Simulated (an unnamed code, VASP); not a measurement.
# Cross-check of AlP between VASP and the unnamed code, part 2 of 2

Wanted: the spread between two codes on one cell, functional and k mesh. The cell is taken from a series of runs on this material, whose earlier steps may have relaxed, scaled, displaced or heated it; both programs get it as it stands.

VASP 6.6.1 and the unnamed code.

So far. Step 2 (unnamed code: single point, HSE06): The run ends at a pressure of -2.15 GPa.

## (3) VASP: single point, HSE06

Level of this step: HSE06; plane waves and PAW (P, Al) (VASP).

The same cell, functional, mesh and smearing now go to VASP, with its own data sets.

Lines of VASP's logs that name or quote its potential files are left out.

The run reads the wave functions of an earlier VASP run, which isn't shown here.

INCAR

```
SYSTEM = AlP
PREC = Accurate
ENCUT = 400
EDIFF = 1E-06
NELM = 100
ISMEAR = -1
SIGMA = 0.02
LREAL = .FALSE.
ALGO = Normal
LHFCALC = .TRUE.
AEXX = 0.25
GGA = PE
HFSCREEN = 0.208
LASPH = .TRUE.
NBANDS = 14
PRECFOCK = Fast
LORBIT = 11
LWAVE = .FALSE.
LCHARG = .FALSE.
KPAR = 8
ISIF = 2
```

POSCAR

```
AlP
1.0
    3.9840554500      0.0000000000      0.0000000000
    0.0000000000      3.9840554500      0.0000000000
    0.0000000000      0.0000000000      5.2918038702
P Al
2 2
Direct
    0.5000000000      0.0000000000      0.7500000000
    0.0000000000      0.5000000000      0.2500000000
    0.0000000000      0.0000000000      0.0000000000
    0.5000000000      0.5000000000      0.5000000000
```

KPOINTS

```
Automatic mesh
0
Gamma
5 5 4
0 0 0
```

PAW data sets: P and Al (PBE family, release 64).

Command:

```
$ mpirun -np 8 vasp_std
```

Numbers of over 12 decimals in the logs are rounded to 6 here.

Log:

```text
[banner, memory and clock lines left out]
running    8 mpi-ranks, on    1 nodes
 distrk:  each k-point on    1 cores,    8 groups
 distr:  one band on    1 cores,    1 groups

 POSCAR found type information on POSCAR P Al
 POSCAR found :  2 types and       4 ions
|                                                                             |
|           W    W    AA    RRRRR   N    N  II  N    N   GGGG   !!!           |
|           W    W   A  A   R    R  NN   N  II  NN   N  G    G  !!!           |
|           W    W  A    A  R    R  N N  N  II  N N  N  G       !!!           |
|           W WW W  AAAAAA  RRRRR   N  N N  II  N  N N  G  GGG   !            |
|           WW  WW  A    A  R   R   N   NN  II  N   NN  G    G                |
|           W    W  A    A  R    R  N    N  II  N    N   GGGG   !!!           |
|                                                                             |
|     For optimal performance we recommend to set                             |
|       NCORE = 2 up to number-of-cores-per-socket                            |
|     NCORE specifies how many cores store one orbital (NPAR=cpu/NCORE).      |
|     This setting can greatly improve the performance of VASP for DFT.       |
|     The default, NCORE=1 might be grossly inefficient on modern             |
|     multi-core architectures or massively parallel machines. Do your        |
|     Unfortunately you need to use the default for GW and RPA                |
|     calculations (for HF NCORE is supported but not extensively tested      |
|     yet).                                                                   |
|                                                                             |

 LDA part: xc-table for (Slater+PW92), standard interpolation
 found WAVECAR, reading the header
 POSCAR, INCAR and KPOINTS ok, starting setup
 FFT: planning ... GRIDC
 FFT: planning ... GRID_SOFT
 FFT: planning ... GRID
 reading WAVECAR
 the WAVECAR file was read successfully
 initial charge from wavefunction
 entering main loop
       N       E                     dE             d eps       ncg     rms          rms(c)
DAV:   1    -0.239347734848E+02   -0.23935E+02   -0.92548E-01   708   0.531E+00    0.122E+01
DAV:   2    -0.239408660079E+02   -0.60925E-02   -0.18941E-02   600   0.808E-01    0.797E+00
DAV:   3    -0.239397595548E+02    0.11065E-02   -0.56506E-04   612   0.166E-01    0.480E+00
DAV:   4    -0.239393058509E+02    0.45370E-03   -0.10146E-04   594   0.639E-02    0.285E+00
DAV:   5    -0.239391532672E+02    0.15258E-03   -0.37813E-05   588   0.361E-02    0.167E+00
DAV:   6    -0.239390996071E+02    0.53660E-04   -0.12751E-05   612   0.214E-02    0.957E-01
DAV:   7    -0.239390812013E+02    0.18406E-04   -0.45442E-06   610   0.128E-02    0.542E-01
DAV:   8    -0.239390751349E+02    0.60664E-05   -0.12423E-06   378   0.762E-03    0.318E-01
DAV:   9    -0.239390733102E+02    0.18246E-05   -0.85063E-07   336   0.646E-03    0.180E-01
DAV:  10    -0.239390727236E+02    0.58666E-06   -0.35917E-07   306   0.438E-03
   1 F= -.23939073E+02 E0= -.23939073E+02  d E =-.313183E-10
```

Parts of OUTCAR (step 3):

```text
ion  position               nearest neighbor table
   1  0.500  0.000  0.750-   3 2.39   4 2.39   4 2.39   3 2.39
   2  0.000  0.500  0.250-   3 2.39   4 2.39   3 2.39   4 2.39
   3  0.000  0.000  0.000-   1 2.39   2 2.39   2 2.39   1 2.39
   4  0.500  0.500  0.500-   1 2.39   2 2.39   1 2.39   2 2.39

  LATTYP: Found a simple tetragonal cell.
 ALAT       =     3.9840554500
 C/A-ratio  =     1.3282455369

 Subroutine GETGRP returns: Found  8 space group operations
 (whereof  8 operations were pure point group operations)

The static configuration has the point symmetry D_2d.

 Found     18 irreducible k-points:

   k-points           NKPTS =     18   k-points in BZ     NKDIM =    100   number of bands    NBANDS=     14

   dimension x,y,z NGX =    28 NGY =   28 NGZ =   36
   dimension x,y,z NGXF=    56 NGYF=   56 NGZF=   72

   ENCUT  =  400.0 eV  29.40 Ry    5.42 a.u.   6.50  6.50  8.63*2*pi/ulx,y,z

   NELECT =      16.0000    total number of electrons

 k-points in reciprocal lattice and weights: Automatic mesh
   0.00000000  0.00000000  0.00000000       0.010
   0.20000000  0.00000000  0.00000000       0.040
   0.40000000  0.00000000  0.00000000       0.040
   0.20000000  0.20000000  0.00000000       0.040
   0.40000000  0.20000000  0.00000000       0.080
   0.40000000  0.40000000  0.00000000       0.040
   0.00000000  0.00000000  0.25000000       0.020
   0.20000000  0.00000000  0.25000000       0.080
   0.40000000  0.00000000  0.25000000       0.080
[...]
0.40000000  0.20000000  0.50000000       0.080
   0.40000000  0.40000000  0.50000000       0.040

  exchange ACFDT corr.  =         0.00000000  see jH, gK, PRB 81, 115126

 average (electrostatic) potential at core
       1 -79.3625       2 -79.3625       3 -71.4996       4 -71.4996

 E-fermi :   4.4084

 k-point     1 :       0.0000    0.0000    0.0000
  band No.  band energies     occupation
    ...
      4       1.2825      2.00000
      5       1.2825      2.00000
      6       3.7379      2.00000
      7       3.7379      2.00000
      8       4.0209      2.00000
      9       5.9530      0.00000
     10       6.6689      0.00000
     11       7.7348      0.00000
     12       9.2355      0.00000
     13       9.3118      0.00000
    ...

 k-point     2 :       0.2000    0.0000    0.0000
  band No.  band energies     occupation
    ...
      4       0.4168      2.00000
      5       1.5398      2.00000
      6       2.1053      2.00000
      7       3.3142      2.00000
      8       3.5948      2.00000
      9       6.5411      0.00000
     10       8.4716      0.00000
     11       8.6129      0.00000
     12       9.4232      0.00000
     13       9.5904      0.00000
    ...

 k-point     3 :       0.4000    0.0000    0.0000
  band No.  band energies     occupation
    ...
      4      -0.0058      2.00000
      5       0.5001      2.00000
      6       1.8090      2.00000
      7       2.2281      2.00000
      8       3.0559      2.00000
      9       7.4966      0.00000
     10       8.5901      0.00000
     11      10.3125      0.00000
     12      10.3655      0.00000
     13      11.0486      0.00000
    ...

  Total       -1.8898829     -1.8898829      0.0931586      0.0000000      0.0000000      0.0000000
  in kB      -36.0488152    -36.0488152      1.7769666      0.0000000      0.0000000      0.0000000
  external PRESSURE =     -23.4402213 kB  Pullay stress =       0.0000000 kB

  energy-cutoff  :      400.00
  volume of cell :       84.00
      direct lattice vectors                 reciprocal lattice vectors
     3.984055450  0.000000000  0.000000000     0.251000523  0.000000000  0.000000000
     0.000000000  3.984055450  0.000000000     0.000000000  0.251000523  0.000000000
     0.000000000  0.000000000  5.291803870     0.000000000  0.000000000  0.188971478

 POSITION                                       TOTAL-FORCE (eV/Angst)
 -----------------------------------------------------------------------------------
      1.99203      0.00000      3.96885         0.000000      0.000000      0.000000
      0.00000      1.99203      1.32295        -0.000000     -0.000000      0.000000
      0.00000      0.00000      0.00000        -0.000000     -0.000000      0.000000
      1.99203      1.99203      2.64590        -0.000000      0.000000      0.000000
 -----------------------------------------------------------------------------------
    total drift:                                0.000000     -0.000000      0.000000

  FREE ENERGIE OF THE ION-ELECTRON SYSTEM (eV)
  ---------------------------------------------------
  free  energy   TOTEN  =       -23.9390727236 eV

  energy  without entropy=      -23.9390727235  energy(sigma->0) =      -23.93907272

 total charge
# of ion       s       p       d       tot
------------------------------------------
    1        1.006   1.591   0.000   2.597
    2        1.006   1.591   0.000   2.597
    3        0.447   0.386   0.000   0.833
    4        0.447   0.386   0.000   0.833
--------------------------------------------------
tot          2.906   3.954   0.000   6.860

[... 3 further parts left out ...]
```

The run ends at a pressure of -2.34 GPa.

## (4) Side by side

Known differences besides the potentials themselves: exact exchange at q = 0 is treated differently, which shows on coarse meshes; VASP keeps PBE cores, the unnamed code makes them for the functional; the cutoff is 600 eV in the unnamed code and 400 eV in VASP; VASP takes a coarser grid for exact exchange (PRECFOCK = Fast). Total energies have different zeros and are not compared.

Compared:

```
              quantity  unnamed  VASP  difference
        pressure (GPa)   -2.15  -2.34       +0.19
gap on the k mesh (eV)   1.933  1.932      +0.001
```

A gap on the mesh is an upper bound, since the band edges may lie between its points.

## (5) Summary of results

```yaml
difference_in_gap_on_the_k_mesh_single_point_hse06: 6.3e-4 eV
```

In words: The difference in gap on the k mesh is 6.3e-4 eV (single point, HSE06), within the 0.08 eV picked in this series as the mark of a large difference. How closely two codes agree says nothing of how well the functional describes the real material.

[Lines on the potential files, build, host, timing and source positions are cut from VASP's logs without a mark.]

[Logs are printed without paths, hosts, clocks, repeated set-up lines and the standing remarks that a program may print on its own settings, such as how far it seeks lower states.]

[Hosts, paths, dates, database ids (printed as entryN), source tags and the programs' standing remarks are cut or masked in the printed files.]

[VASP runs that did not converge can be left out without a line of their own.]
